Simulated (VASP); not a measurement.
# A VASP 6.6.1 single-point calculation on SrO

INCAR

```
LWAVE = .FALSE.
ENCUT = 520
NBANDS = 15
ISIF = 2
LCHARG = .FALSE.
LREAL = .FALSE.
SIGMA = 0.02
IBRION = -1
NELM = 92
LASPH = .TRUE.
EDIFF = 1E-7
ICHARG = 11
GGA = PE
ISMEAR = -1
PREC = Accurate
NSW = 0
```

KPOINTS

```
KPOINTS created by Atomic Simulation Environment
0
Gamma
8 8 8
0 0 0
```

POSCAR

```
Sr O
 1.0000000000000000
     0.0859964109000000    2.6658887381000000    2.6658887381000000
     2.6658887381000000    0.0859964109000000    2.6658887381000000
     2.6658887381000000    2.6658887381000000    0.0859964109000000
 Sr  O
   1   1
Cartesian
  0.0000000000000000  0.0000000000000000  0.0000000000000000
  2.7088869435500000  2.7088869435500000  2.7088869435500000
```

The recommended PBE PAW datasets give the neutral cell 16 valence electrons.

Command

```
mpirun -np 1 vasp_std
```

Task: How does this run end, and what does it give?

Result: VASP stopped before the first electronic step.

Standard output (part)

```
POSCAR found type information on POSCAR SrO
 POSCAR found :  2 types and       2 ions
 LDA part: xc-table for (Slater+PW92), standard interpolation
 WARNING: stress and forces are not correct
 POSCAR, INCAR and KPOINTS ok, starting setup
 WAVECAR not read
 WARNING: CHGCAR is incomplete
|     EEEEEEE  RRRRRR   RRRRRR   OOOOOOO  RRRRRR      ###     ###     ###     |
|     E        R     R  R     R  O     O  R     R     ###     ###     ###     |
|     E        R     R  R     R  O     O  R     R     ###     ###     ###     |
|     EEEEE    RRRRRR   RRRRRR   O     O  RRRRRR       #       #       #      |
|     E        R    R   R    R   O     O  R    R      ###     ###     ###     |
|     EEEEEEE  R     R  R     R  OOOOOOO  R     R     ###     ###     ###     |
|     ERROR: charge density could not be read from file CHGCAR for            |
|     ICHARG>10                                                               |
|       ---->  I REFUSE TO CONTINUE WITH THIS SICK JOB ... BYE!!! <----       |
```

The fault: density file missing or never updated.

Time and hardware: the VASP run behind this (2 atoms in its input) lasted 1.2 s of wall time on one MPI rank of Intel Xeon Platinum 8488C. The host was shared with other jobs, which can slow a run.
